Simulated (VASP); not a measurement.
# BiP: band edges, masses and strain, part 2 of 3

Wanted: where the band edges of BiP lie, how heavy the carriers are and how strain moves the gap. The cell is generated by rule, not measured, and may not be a known phase.

VASP 6.6.1, plane waves and PAW; the level of theory is named at each step.

So far. Step 3 (Bands on a dense mesh): At -4.6 GPa the cell is away from the equilibrium volume of this level: left free, it would shrink.

The structure was built from a prototype and need not be the compound's stable phase.

## Step 4: Bands with spin-orbit coupling

This step: LDA, spin-orbit coupling; plane waves and PAW (Bi_d, P); invented cell (VASP 6.6.1).

Spin-orbit coupling can split and shift the band edges, more so for heavy elements, so the bands are solved again with spinors.

INCAR reads:

```
SYSTEM = BiP
PREC = Accurate
ENCUT = 400
EDIFF = 1E-06
NELM = 100
ISMEAR = 0
SIGMA = 0.02
LREAL = .FALSE.
ALGO = Normal
GGA = CA
LNONCOLLINEAR = .TRUE.
MAGMOM = 0 0 0 0 0 0
NBANDS = 32
GGA_COMPAT = .FALSE.
LASPH = .TRUE.
LSORBIT = .TRUE.
LORBIT = 11
LWAVE = .FALSE.
LCHARG = .FALSE.
KPAR = 4
ISIF = 2
```

POSCAR reads:

```
BiP
1.0
    0.0000000000      2.9300000000      2.9300000000
    2.9300000000      0.0000000000      2.9300000000
    2.9300000000      2.9300000000      0.0000000000
Bi P
1 1
Direct
    0.0000000000      0.0000000000      0.0000000000
    0.5000000000      0.5000000000      0.5000000000
```

KPOINTS reads:

```
Automatic mesh
0
Gamma
8 8 8
0 0 0
```

KPOINTS_OPT reads:

```
Line mode
16
Line-mode
Reciprocal
  0.00000000   0.00000000   0.00000000 GAMMA
  0.50000000   0.00000000   0.50000000 X

  0.50000000   0.00000000   0.50000000 X
  0.50000000   0.25000000   0.75000000 W

  0.50000000   0.25000000   0.75000000 W
  0.37500000   0.37500000   0.75000000 K

  0.37500000   0.37500000   0.75000000 K
  0.00000000   0.00000000   0.00000000 GAMMA

  0.00000000   0.00000000   0.00000000 GAMMA
  0.50000000   0.50000000   0.50000000 L

  0.50000000   0.50000000   0.50000000 L
  0.62500000   0.25000000   0.62500000 U

  0.62500000   0.25000000   0.62500000 U
  0.50000000   0.25000000   0.75000000 W

  0.50000000   0.25000000   0.75000000 W
  0.50000000   0.50000000   0.50000000 L

  0.50000000   0.50000000   0.50000000 L
  0.37500000   0.37500000   0.75000000 K

  0.62500000   0.25000000   0.62500000 U
  0.50000000   0.00000000   0.50000000 X
```

PAW data sets: Bi_d and P (LDA family, release 64).

The run is started by

```console
$ mpirun -np 4 vasp_ncl
```

What it wrote:

```text
[... set-up lines as in an earlier step ...]
 entering main loop
       N       E                     dE             d eps       ncg     rms          rms(c)
DAV:   1     0.180294244613E+03    0.18029E+03   -0.82817E+03  1856   0.114E+03
DAV:   2     0.714545171478E+01   -0.17315E+03   -0.16704E+03  1872   0.357E+02
DAV:   3    -0.105886743142E+02   -0.17734E+02   -0.17407E+02  2320   0.125E+02
DAV:   4    -0.112742417741E+02   -0.68557E+00   -0.68443E+00  2232   0.260E+01
DAV:   5    -0.113095898037E+02   -0.35348E-01   -0.35346E-01  2880   0.549E+00    0.308E+00
DAV:   6    -0.110796316954E+02    0.22996E+00   -0.76817E-01  2448   0.512E+00    0.170E+00
DAV:   7    -0.110835422925E+02   -0.39106E-02   -0.86867E-02  2208   0.151E+00    0.114E+00
DAV:   8    -0.110816452685E+02    0.18970E-02   -0.14671E-02  2496   0.114E+00    0.315E-01
DAV:   9    -0.110805697509E+02    0.10755E-02   -0.31432E-03  2464   0.433E-01    0.163E-01
DAV:  10    -0.110805411068E+02    0.28644E-04   -0.64217E-04  2288   0.160E-01    0.625E-02
DAV:  11    -0.110805505584E+02   -0.94516E-05   -0.51995E-05  2592   0.752E-02    0.368E-02
DAV:  12    -0.110805478947E+02    0.26637E-05   -0.71289E-06  2472   0.388E-02    0.554E-03
DAV:  13    -0.110805478939E+02    0.83264E-09   -0.27939E-07  1320   0.697E-03
   1 F= -.11080548E+02 E0= -.11080548E+02  d E =-.390948E-10  mag=     0.0000     0.0000     0.0000
 Start KPOINTS_OPT (optional k-point list driver)
k-point batch [1-29\160]
       N       E                     dE             ncg
DAV:   1     0.127467740087E+04   -0.10589E+05     1856
DAV:   2    -0.380929321117E+04   -0.50840E+04     1896
DAV:   3    -0.431669909535E+04   -0.50741E+03     2424
DAV:   4    -0.433393935401E+04   -0.17240E+02     2304
DAV:   5    -0.433475398241E+04   -0.81463E+00     2896
DAV:   6    -0.433476263182E+04   -0.86494E-02     2296
DAV:   7    -0.433476303210E+04   -0.40028E-03     2928
DAV:   8    -0.433476303680E+04   -0.46983E-05     2264
DAV:   9    -0.433476303693E+04   -0.13629E-06     1624
[...]
k-point batch [146-160\160]
       N       E                     dE             ncg
DAV:   1     0.824148721630E+04   -0.82945E+04      960
DAV:   2     0.560802525126E+04   -0.26335E+04      968
DAV:   3     0.535520001188E+04   -0.25283E+03     1288
DAV:   4     0.534695514522E+04   -0.82449E+01     1192
DAV:   5     0.534657437392E+04   -0.38077E+00     1504
DAV:   6     0.534656928071E+04   -0.50932E-02     1208
DAV:   7     0.534656908516E+04   -0.19555E-03     1488
DAV:   8     0.534656908253E+04   -0.26253E-05     1192
DAV:   9     0.534656908246E+04   -0.72385E-07      824
```

It took 44 s on 4 MPI ranks of Intel Xeon 6975P-C (Granite Rapids), shared host; peak memory 1 GiB.

OUTCAR, selected parts (step 4):

```text
The static configuration has the point symmetry O_h .

 Found     29 irreducible k-points:

   k-points           NKPTS =     29   k-points in BZ     NKDIM =     29   number of bands    NBANDS=     32

   NELECT =      20.0000    total number of electrons

 E-fermi :   6.7806

 k-point     1 :       0.0000    0.0000    0.0000
  band No.  band energies     occupation
    ...
     16       4.5427      1.00000
     17       5.4377      1.00000
     18       5.4377      1.00000
     19       5.4377      1.00000
     20       5.4377      1.00000
     21       9.4689      0.00000
     22       9.4689      0.00000
     23      11.5064      0.00000
     24      11.5064      0.00000
     25      11.5064      0.00000
    ...

 k-point     2 :       0.1250    0.0000    0.0000
  band No.  band energies     occupation
    ...
     16       4.6928      1.00000
     17       5.4728      1.00000
     18       5.4728      1.00000
     19       5.6693      1.00000
     20       5.6693      1.00000
     21       8.9051      0.00000
     22       8.9051      0.00000
     23      10.4715      0.00000
     24      10.4715      0.00000
     25      10.5979      0.00000
    ...

  Total       -1.3788177     -1.3788177     -1.3788177     -0.0000000      0.0000000     -0.0000000
  in kB      -43.9121388    -43.9121388    -43.9121388     -0.0000000      0.0000000     -0.0000000
  external PRESSURE =     -43.9121388 kB  Pullay stress =       0.0000000 kB

 POSITION                                       TOTAL-FORCE (eV/Angst)
 -----------------------------------------------------------------------------------
      0.00000      0.00000      0.00000        -0.000000      0.000000      0.000000
      2.93000      2.93000      2.93000         0.000000     -0.000000     -0.000000
 -----------------------------------------------------------------------------------
    total drift:                               -0.000000      0.000000      0.000000

  FREE ENERGIE OF THE ION-ELECTRON SYSTEM (eV)
  ---------------------------------------------------
  free  energy   TOTEN  =       -11.0805478939 eV

  energy  without entropy=      -11.0805478938  energy(sigma->0) =      -11.08054789

 Spin-Orbit-Coupling matrix elements
 Ion:    1  E_soc:     -1.5416805
 Ion:    2  E_soc:     -0.0014662

 total charge
# of ion       s       p       d       tot
------------------------------------------
    1        1.555   1.205   9.953  12.713
    2        1.105   1.323   0.000   2.428
--------------------------------------------------
tot          2.660   2.528   9.953  15.141

 magnetization (x)
# of ion       s       p       d       tot
------------------------------------------
    1       -0.000   0.000   0.000  -0.000
    2       -0.000  -0.000   0.000  -0.000
--------------------------------------------------
tot         -0.000   0.000   0.000  -0.000

 magnetization (y)
# of ion       s       p       d       tot
------------------------------------------
    1       -0.000  -0.000   0.000  -0.000
    2        0.000   0.000   0.000   0.000
--------------------------------------------------
tot         -0.000  -0.000   0.000  -0.000

 magnetization (z)
# of ion       s       p       d       tot
------------------------------------------
    1        0.000  -0.000   0.000   0.000
    2       -0.000  -0.000   0.000  -0.000
--------------------------------------------------
tot          0.000  -0.000   0.000   0.000

[... 7 parts as in an earlier step ...]

[... 5 further parts left out ...]
```

LASPH is switched on together with spin-orbit coupling, so the change from the scalar run holds both. VASP adds spin-orbit coupling inside the spheres on scalar-relativistic partial waves, which describe the 6p1/2 states imperfectly, so such gaps can be off by a tenth of an eV or more.

Numbers from this step:

```
SCF cycles                        : 13
bands                             : 32
irreducible k-points              : 29
free energy (TOTEN)               : -11.08 eV
Fermi energy                      : 6.781 eV
pressure                          : -4.391 GPa
metallic                          : no
least gap on mesh and path        : 0.04500 eV
least direct gap on mesh and path : 0.1635 eV
valence top at k                  : 0.175, 0.175, 0.35
conduction bottom at k            : 0.5, 0.4667, 0.5333
least direct gap at k             : 0.175, 0.175, 0.35
```

The spin moment in the PAW sphere vanishes on all atoms.

On-site spin-orbit energy by atom:

| atom | on-site spin-orbit energy (eV) |
| --- | --- |
| Bi1 | -1.54 |
| P2 | 0.00 |

The electronic bands at the labelled points (eV, zero at the valence-band top; v1 is the highest filled band, c1 the lowest empty one):

| point | v4 | v3 | v2 | v1 | c1 | c2 | c3 | c4 |
| --- | --- | --- | --- | --- | --- | --- | --- | --- |
| Γ | -1.35 | -1.35 | -1.35 | -1.35 | 2.68 | 2.68 | 4.72 | 4.72 |
| 0.53 of the way | -2.53 | -2.53 | -2.21 | -2.21 | 2.57 | 2.57 | 3.59 | 3.59 |
| X | -3.79 | -3.79 | -3.26 | -3.26 | 2.79 | 2.79 | 4.72 | 4.72 |
| 0.47 of the way | -3.97 | -3.97 | -2.43 | -2.43 | 3.44 | 3.44 | 3.57 | 3.57 |
| W | -4.62 | -4.62 | -0.15 | -0.15 | 0.80 | 0.80 | 5.07 | 5.07 |
| 0.47 of the way | -4.14 | -4.14 | -1.18 | -1.18 | 1.83 | 1.83 | 4.45 | 4.45 |
| K | -3.07 | -3.07 | -2.54 | -2.54 | 3.07 | 3.07 | 3.84 | 3.84 |
| 0.47 of the way | -0.63 | -0.63 | -0.25 | -0.25 | 0.18 | 0.18 | 1.27 | 1.27 |
| Γ | -1.35 | -1.35 | -1.35 | -1.35 | 2.68 | 2.68 | 4.72 | 4.72 |
| 0.53 of the way | -1.16 | -1.16 | -0.66 | -0.66 | 0.93 | 0.93 | 2.09 | 2.09 |
| L | -0.76 | -0.76 | -0.76 | -0.76 | 0.20 | 0.20 | 0.55 | 0.55 |
| 0.47 of the way | -1.99 | -1.99 | -1.47 | -1.47 | 1.28 | 1.28 | 2.12 | 2.12 |
| U | -3.07 | -3.07 | -2.54 | -2.54 | 3.07 | 3.07 | 3.84 | 3.84 |
| 0.47 of the way | -4.02 | -4.02 | -1.38 | -1.38 | 2.02 | 2.02 | 4.36 | 4.36 |
| W | -4.62 | -4.62 | -0.15 | -0.15 | 0.80 | 0.80 | 5.07 | 5.07 |
| 0.47 of the way | -3.38 | -3.38 | -0.30 | -0.30 | 0.42 | 0.42 | 3.59 | 3.59 |
| L | -0.76 | -0.76 | -0.76 | -0.76 | 0.20 | 0.20 | 0.55 | 0.55 |
| 0.47 of the way | -1.99 | -1.99 | -1.47 | -1.47 | 1.28 | 1.28 | 2.12 | 2.12 |
| K | -3.07 | -3.07 | -2.54 | -2.54 | 3.07 | 3.07 | 3.84 | 3.84 |
| jump to U | -3.07 | -3.07 | -2.54 | -2.54 | 3.07 | 3.07 | 3.84 | 3.84 |
| 0.47 of the way | -3.56 | -3.56 | -3.04 | -3.04 | 3.24 | 3.24 | 4.22 | 4.22 |
| X | -3.79 | -3.79 | -3.26 | -3.26 | 2.79 | 2.79 | 4.72 | 4.72 |

Of the projections kept (Bi, P), the largest for each band there; the rest of the weight can lie on other orbitals:

| point | v4 | v3 | v2 | v1 | c1 | c2 | c3 | c4 |
| --- | --- | --- | --- | --- | --- | --- | --- | --- |
| Γ | P 0.68 | P 0.68 | P 0.68 | P 0.68 | Bi 0.60 | Bi 0.60 | Bi 0.81 | Bi 0.81 |
| X | Bi 0.55 | Bi 0.55 | P 0.53 | P 0.53 | Bi 1.00 | Bi 1.00 | Bi 0.52 | Bi 0.52 |
| W | Bi 0.54 | Bi 0.54 | P 0.81 | P 0.81 | Bi 0.85 | Bi 0.85 | P 0.71 | P 0.71 |
| K | Bi 0.54 | Bi 0.54 | P 0.51 | P 0.51 | Bi 0.50 | Bi 0.50 | Bi 0.52 | Bi 0.52 |
| Γ | P 0.68 | P 0.68 | P 0.68 | P 0.68 | Bi 0.60 | Bi 0.60 | Bi 0.81 | Bi 0.81 |
| L | P 0.90 | P 0.90 | P 0.90 | P 0.90 | P 0.58 | P 0.58 | Bi 0.75 | Bi 0.75 |

## Step 5: Orbitals for bands with HSE06

This step: PBE; plane waves and PAW (Bi_d, P); invented cell (VASP 6.6.1).

The hybrid starts from PBE orbitals, which saves many expensive cycles.

INCAR reads:

```
SYSTEM = BiP
PREC = Accurate
ENCUT = 400
EDIFF = 1E-05
NELM = 100
ISMEAR = 0
SIGMA = 0.02
LREAL = .FALSE.
ALGO = Normal
GGA = PE
NBANDS = 16
LORBIT = 11
LWAVE = .TRUE.
LCHARG = .FALSE.
KPAR = 4
```

POSCAR is that of step 4.

KPOINTS reads:

```
Automatic mesh
0
Gamma
4 4 4
0 0 0
```

The run is started by

```console
$ mpirun -np 4 vasp_std
```

What it wrote:

```text
[banner, memory and clock lines left out]
running    4 mpi-ranks, on    1 nodes
 distrk:  each k-point on    1 cores,    4 groups
 distr:  one band on    1 cores,    1 groups

 POSCAR found type information on POSCAR BiP
 POSCAR found :  2 types and       2 ions
|                                                                             |
|               ----> ADVICE to this user running VASP <----                  |
|                                                                             |
|     You enforced a specific xc type in the INCAR file but a different       |
|     [... a line on the potential file left out ...]
|     I HOPE YOU KNOW WHAT YOU ARE DOING!                                     |
|                                                                             |

 LDA part: xc-table for (Slater+PW92), standard interpolation
 POSCAR, INCAR and KPOINTS ok, starting setup
 FFT: planning ... GRIDC
 FFT: planning ... GRID_SOFT
 FFT: planning ... GRID
 WAVECAR not read
 entering main loop
       N       E                     dE             d eps       ncg     rms          rms(c)
DAV:   1     0.134060584951E+03    0.13406E+03   -0.89912E+03   264   0.112E+03
DAV:   2    -0.104188736330E+01   -0.13510E+03   -0.13224E+03   280   0.309E+02
DAV:   3    -0.917691434055E+01   -0.81350E+01   -0.80349E+01   328   0.811E+01
DAV:   4    -0.935358559857E+01   -0.17667E+00   -0.17663E+00   336   0.135E+01
DAV:   5    -0.936006314728E+01   -0.64775E-02   -0.64775E-02   360   0.223E+00    0.436E+00
DAV:   6    -0.900801875707E+01    0.35204E+00   -0.12310E+00   352   0.523E+00    0.269E+00
DAV:   7    -0.901098112344E+01   -0.29624E-02   -0.10197E-01   336   0.165E+00    0.155E+00
DAV:   8    -0.901063319631E+01    0.34793E-03   -0.11787E-02   328   0.114E+00    0.179E-01
DAV:   9    -0.901009124999E+01    0.54195E-03   -0.26962E-03   384   0.407E-01    0.757E-02
DAV:  10    -0.901013614933E+01   -0.44899E-04   -0.28087E-04   296   0.150E-01    0.509E-02
DAV:  11    -0.901013402720E+01    0.21221E-05   -0.53740E-05   336   0.743E-02
   1 F= -.90101340E+01 E0= -.90098799E+01  d E =-.508308E-03
 writing wavefunctions
```

Wall time 1.6 s (4 MPI ranks); peak memory 0.55 GiB.

From OUTCAR (step 5):

```text
   k-points           NKPTS =      8   k-points in BZ     NKDIM =      8   number of bands    NBANDS=     16

   NELECT =      20.0000    total number of electrons

 E-fermi :   7.2229

 k-point     1 :       0.0000    0.0000    0.0000
  band No.  band energies     occupation
    ...
      6      -6.5659      2.00000
      7       1.4881      2.00000
      8       5.4968      2.00000
      9       5.4968      2.00000
     10       5.4968      2.00000
     11      11.1156      0.00000
     12      11.1156      0.00000
     13      11.1156      0.00000
     14      12.7581      0.00000
     15      12.7581      0.00000
    ...

  Total       -0.2504493     -0.2504493     -0.2504493     -0.0000000      0.0000000     -0.0000000
  in kB       -7.9762276     -7.9762276     -7.9762276     -0.0000000      0.0000000     -0.0000000
  external PRESSURE =      -7.9762276 kB  Pullay stress =       0.0000000 kB

 POSITION                                       TOTAL-FORCE (eV/Angst)
 -----------------------------------------------------------------------------------
      0.00000      0.00000      0.00000        -0.000000      0.000000     -0.000000
      2.93000      2.93000      2.93000         0.000000     -0.000000      0.000000
 -----------------------------------------------------------------------------------
    total drift:                               -0.000000      0.000000      0.000000

  FREE ENERGIE OF THE ION-ELECTRON SYSTEM (eV)
  ---------------------------------------------------
  free  energy   TOTEN  =        -9.0101340272 eV

  energy  without entropy=       -9.0096257192  energy(sigma->0) =       -9.00987987

[... 6 parts as in an earlier step ...]

[... 10 further parts left out ...]
```

The PAW data sets were made with LDA, a small mismatch for this functional.

This step gave:

```
SCF cycles                     : 11
bands                          : 16
irreducible k-points           : 8
free energy (TOTEN)            : -9.010 eV
energy at zero smearing        : -9.010 eV
Fermi energy                   : 7.223 eV
pressure                       : -0.7976 GPa
valence top at k               : 0.5, 0, 0
conduction bottom at k         : 0.5, 0, 0
least direct gap at k          : 0.5, 0, 0
gap on the k-mesh              : 0.04040 eV
least direct gap on the k-mesh : 0.04040 eV
```

(Part 2 of 3 ends here.)

[Lines on the potential files, build, host, timing and source positions are cut from VASP's logs without a mark.]

[Logs are printed without paths, hosts, clocks, repeated set-up lines and the standing remarks that a program may print on its own settings, such as how far it seeks lower states.]

[Hosts, paths, dates, database ids (printed as entryN), source tags and the programs' standing remarks are cut or masked in the printed files.]

[In band tables of VASP the shares of atoms and orbitals are scaled to a sum of 1 inside the atoms' spheres.]
